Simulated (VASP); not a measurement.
Given:

```
CELL_PARAMETERS angstrom
      4.05705     0.00000     0.00000
     -2.02852     3.51351     0.00000
      0.00000     0.00000     7.19071
ATOMIC_POSITIONS crystal
  Cu 0.66667 0.33333 0.59290
  Cu 0.33333 0.66667 0.40710
  I  0.33333 0.66667 0.76376
  I  0.66667 0.33333 0.23624
```

Level of theory: PBEsol GGA, VASP's PBE PAW potentials (set 64) (plane waves; VASP 6.6.1). Settings: 400 eV cut-off, 7×7×4 Γ-centred mesh, tetrahedra with Blöchl corrections, potentials Cu I.

The cores are frozen, which limits the accuracy of field gradients. Without a dispersion term in the relaxation, distances and binding between the weakly bound layers, chains or molecules are unreliable, and so is what depends on them.

Give the principal components of the electric field gradient (V/Å²) and the asymmetry η at each nucleus.

```csv
atom,Vxx,Vyy,Vzz,η
Cu1,-1.1,-1.1,2.1,0.01
Cu2,-1.1,-1.1,2.1,0.01
I3,-96.3,-96.3,192.5,0.00
I4,-96.3,-96.3,192.5,0.00
```

Every nucleus sits on a threefold axis, so η is zero by symmetry; the 0.01 on Cu is numerical noise on a small gradient.

The structure comes from a computed database's CuI entry (P-3m1); how it stands against other phases isn't given here. It was relaxed first, which changed the volume by -7 %.
